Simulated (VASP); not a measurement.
Calculation: PBE GGA, VASP's PBE PAW potentials (set 64) (plane waves; VASP).

VASP input:

File POSCAR:
```
Pb(210) slab
1
    6.1594032691     0.0000000000     0.0000000000
    4.1062688460     4.5909481217     0.0000000000
    0.0000000000     0.0000000000    26.4852734295
Pb
10
Direct
  0.1418603502   0.1418603502   0.3189956284
  0.4532148639   0.4532148639   0.3499063858
  0.7492332492   0.7492332492   0.3910417185
  0.0494454795   0.0494454795   0.4350770828
  0.3538048550   0.3538048550   0.4761687306
  0.6461951450   0.6461951450   0.5238312694
  0.9505545205   0.9505545205   0.5649229172
  0.2507667508   0.2507667508   0.6089582815
  0.5467851361   0.5467851361   0.6500936142
  0.8581396498   0.8581396498   0.6810043716
```

**KPOINTS**
```
Automatic
0
Gamma
  6 6 1
```

### INCAR
```
! general
SYSTEM   =  Pb(210) slab
PREC     =  Normal
ENCUT    =  400
LREAL    =  .FALSE.
LASPH    =  .TRUE.

! electronic loop
EDIFF    =  1E-6
NELM     =  100
NELMIN   =  4
ALGO     =  Normal
LMAXMIX  =  4

! smearing
ISMEAR   =  1
SIGMA    =  0.1

! functional
GGA      =  PE

! output
LWAVE    =  .FALSE.
LCHARG   =  .FALSE.
LORBIT   =  11
LVHAR    =  .TRUE.

! other
LDIPOL   =  .TRUE.
IDIPOL   =  3
DIPOL    =  0.5 0.5 0.5
```

POTCAR, in this order: Pb_d (PBE.64 set). Program: vasp_std. Read from the step before: WAVECAR.

Unless said otherwise, spin-orbit coupling is left out, though it shifts the bands of the heavy elements here.

Question: Predict the energy per atom (σ→0), band gap (on the k-mesh).

Answer: 
* **energy per atom (σ→0)**: -3.437 eV/atom
* **band gap (on the k-mesh)**: none (metal, semimetal or under 0.01 eV)

OSZICAR:
```
       N       E                     dE             d eps       ncg     rms          rms(c)
DAV:   1    -0.343718179719E+02   -0.34372E+02   -0.60041E-05  2624   0.155E-01    0.832E-03
DAV:   2    -0.343718082303E+02    0.97416E-05   -0.79998E-05  2524   0.212E-01    0.505E-03
DAV:   3    -0.343718060864E+02    0.21439E-05   -0.10740E-05  2444   0.676E-02    0.335E-03
DAV:   4    -0.343718047919E+02    0.12945E-05   -0.36153E-06  1916   0.153E-02    0.116E-03
DAV:   5    -0.343718048438E+02   -0.51965E-07   -0.86681E-07  1256   0.131E-02
   1 F= -.34371805E+02 E0= -.34372827E+02  d E =0.306614E-02
```

The cell is a thin slab with vacuum, built from Pb (fcc): (210) face.
